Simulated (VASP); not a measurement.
Consider the following.

```xyz
10
Lattice="5.5304 0.0000 0.0000 -2.7652 4.7895 0.0000 0.0000 0.0000 4.5758" Properties=species:S:1:pos:R:3 pbc="T T T"
Sr     0.0000     3.1930     3.4319
Sr     2.7652     1.5965     1.1440
V      0.0000     0.0000     0.0000
V      0.0000     0.0000     2.2879
O      0.0000     1.5441     1.1440
O      1.4280     4.0174     1.1440
O     -1.4280     4.0174     1.1440
O      2.7652     3.2454     3.4319
O      1.3372     0.7720     3.4319
O      4.1932     0.7720     3.4319
```

Level of theory: PBEsol GGA, VASP's PBE PAW potentials (set 64) (plane waves; VASP). Settings: 520 eV cut-off, 5×5×6 Γ-centred mesh, tetrahedra with Blöchl corrections, potentials Sr_sv V_sv O.

Problem. Tabulate the total density of states (states/eV per cell) against energy (eV; zero at the valence-band maximum or, without a gap, the Fermi level).

Solution. 
```
E (eV) | DOS (states/eV)
    -9.98 |  0.00
    -9.77 |  0.00
    -9.66 |  0.00
    -9.45 |  0.00
    -9.34 |  0.00
    -9.13 |  0.00
    -9.02 |  0.00
    -8.81 |  0.00
    -8.59 |  0.00
    -8.49 |  0.00
    -8.27 |  0.00
    -8.16 |  0.00
    -7.95 |  0.00
    -7.74 |  0.00
    -7.63 |  0.00
    -7.42 |  0.00
    -7.31 | # 0.72
    -7.09 | ### 3.11
    -6.99 | ### 2.57
    -6.77 | ###### 5.62
    -6.56 | ########## 9.99
    -6.45 | ########## 10.5
    -6.24 | ##### 5.47
    -6.13 | ####### 6.89
    -5.92 | ############ 11.8
    -5.70 | ########### 11.6
    -5.59 | ############ 12.5
    -5.38 | ######### 8.93
    -5.27 | ####### 7.46
    -5.06 | ####### 7.01
    -4.95 | ######## 7.95
    -4.74 | ######## 8.45
    -4.52 | ###### 6.23
    -4.42 | ##### 5.49
    -4.20 | ###### 6.38
    -4.10 | ######## 8.43
    -3.88 | ####### 7.54
    -3.67 | ######## 7.73
    -3.56 | ##### 4.82
    -3.35 | ######## 7.87
    -3.24 | ######### 9.09
    -3.02 | ######## 8.15
    -2.92 | ######### 9.63
    -2.70 | ####### 7.63
    -2.49 | # 1.19
    -2.38 |  0.16
    -2.17 |  0.14
    -2.06 |  0.35
    -1.85 | # 1.18
    -1.63 | # 1.34
    -1.53 | # 1.22
    -1.31 | # 0.92
    -1.21 | # 0.89
    -0.99 | # 0.87
    -0.88 | # 0.85
    -0.67 | # 0.84
    -0.46 | # 0.87
    -0.35 | # 0.87
    -0.13 | # 0.87
    -0.03 | ###### 6.60
     0.19 | ############################## 30.6
     0.40 | ####### 7.56
     0.51 | ##### 4.75
     0.72 | # 0.59
     0.83 | # 0.59
     1.04 | # 0.59
     1.15 | # 0.59
     1.36 | # 0.61
     1.58 | # 0.65
     1.69 | # 0.65
     1.90 | # 0.65
     2.01 | # 0.65
     2.22 | # 0.65
     2.44 | ## 2.51
     2.54 | ###### 6.46
     2.76 | ######### 8.93
     2.86 | ########### 10.7
     3.08 | ######## 8.14
     3.19 | ####### 6.83
     3.40 | # 0.94
```
Within 2 eV below the Fermi level the largest weight inside VASP's projection spheres is V d, then O p.

The structure was generated: SrVO3 was put into the 2H-BaNiO3 type (P6_3/mmc), which need not be its known phase. It was relaxed first, which changed the volume by -9 %. The run is not spin-polarised, so no magnetic state was tried.
